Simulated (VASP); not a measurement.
Computed with PBE GGA, VASP's PBE PAW potentials (set 64) (plane waves; VASP).

Input for VASP

### POSCAR
```
HfSi2
1
    1.8390710000    -7.3586900000     0.0000000000
    1.8390710000     7.3586900000     0.0000000000
    0.0000000000     0.0000000000     3.6799880000
Hf Si
2 4
Direct
  0.8942600000   0.1057400000   0.2500000000
  0.1057400000   0.8942600000   0.7500000000
  0.2502100000   0.7497900000   0.2500000000
  0.7497900000   0.2502100000   0.7500000000
  0.4471700000   0.5528300000   0.7500000000
  0.5528300000   0.4471700000   0.2500000000
```

**KPOINTS**
```
Automatic mesh
0
Gamma
4 4 4
0.5 0.5 0.5
```

INCAR:
```
! general
SYSTEM  = HfSi2
PREC    = Accurate
ENCUT   = 300   ! plane-wave cut-off (eV)
LREAL   = F   ! projection in real space or not
LASPH   = T   ! aspherical one-centre terms

! electronic loop
EDIFF   = 1E-6
NELM    = 100   ! most electronic steps
ALGO    = Normal   ! blocked Davidson
LMAXMIX = 6   ! l cut-off of mixed one-centre charges

! smearing
ISMEAR  = -1   ! Fermi-Dirac
SIGMA   = 0.1

! functional
GGA     = PE

! ions
ISIF    = 2   ! forces and stress, cell fixed

! output
LWAVE   = F
LCHARG  = F
```

POTCAR, in this order: Hf_pv Si (PBE.64 set). Program: vasp_std.

Output

### OSZICAR
```
       N       E                     dE             d eps       ncg     rms          rms(c)
DAV:   1     0.816384843702E+02    0.81638E+02   -0.13448E+04   568   0.966E+02
DAV:   2    -0.406840141893E+02   -0.12232E+03   -0.11994E+03   638   0.227E+02
DAV:   3    -0.462807222121E+02   -0.55967E+01   -0.54946E+01   672   0.376E+01
DAV:   4    -0.463653218441E+02   -0.84600E-01   -0.84182E-01   674   0.558E+00
DAV:   5    -0.463671052656E+02   -0.17834E-02   -0.17830E-02   686   0.634E-01    0.627E+01
DAV:   6    -0.450548433283E+02    0.13123E+01   -0.42505E+00   594   0.898E+00    0.397E+01
DAV:   7    -0.449858635356E+02    0.68980E-01   -0.14061E+00   650   0.619E+00    0.392E+00
DAV:   8    -0.449306760645E+02    0.55187E-01   -0.37940E-01   602   0.288E+00    0.994E-01
DAV:   9    -0.449320553123E+02   -0.13792E-02   -0.19191E-02   660   0.773E-01    0.666E-01
DAV:  10    -0.449315777910E+02    0.47752E-03   -0.31465E-03   636   0.230E-01    0.397E-01
DAV:  11    -0.449315766469E+02    0.11441E-05   -0.20096E-04   654   0.738E-02    0.612E-02
DAV:  12    -0.449315746393E+02    0.20076E-05   -0.10405E-05   668   0.179E-02    0.126E-02
DAV:  13    -0.449315739304E+02    0.70893E-06   -0.29931E-06   542   0.934E-03
   1 F= -.44931574E+02 E0= -.44909541E+02  d E =-.440661E-01
```

**OUTCAR**
```
------------------------ aborting loop because EDIFF is reached ----------------------------------------
  FORCE on cell =-STRESS in cart. coord.  units (eV):
  Direction    XX          YY          ZZ          XY          YZ          ZX
  --------------------------------------------------------------------------------------
  Total       -0.9812266     -0.4692010     -1.7493044      0.0000000     -0.0000000      0.0000000
  in kB      -15.7835421     -7.5473435    -28.1384759      0.0000000     -0.0000000      0.0000000
  external PRESSURE =     -17.1564539 kB  Pullay stress =       0.0000000 kB
  volume of cell :       99.60
      direct lattice vectors                 reciprocal lattice vectors
     1.839071000 -7.358690000  0.000000000     0.271876398 -0.067946876  0.000000000
     1.839071000  7.358690000  0.000000000     0.271876398  0.067946876  0.000000000
     0.000000000  0.000000000  3.679988000     0.000000000  0.000000000  0.271740017
  FREE ENERGIE OF THE ION-ELECTRON SYSTEM (eV)
  ---------------------------------------------------
  free  energy   TOTEN  =       -44.9315739304 eV

  energy  without entropy=      -44.8875078623  energy(sigma->0) =      -44.90954090
```
(Selected blocks of OUTCAR.)

At this cut-off the stress carries a Pulay error, which pulls relaxed volumes low.

The structure comes from a computed database's HfSi2 entry; how it stands against other phases isn't given here. The cell was not relaxed at this level. The k-mesh is coarse (spacing up to 0.44 per Å, 2π included), so the numbers may not be converged in it. The run is one of a series of settings (KPOINTS 4×4×4 Γ-centred mesh shifted by (0.5, 0.5, 0.5) against the base run), some of them coarse on purpose.
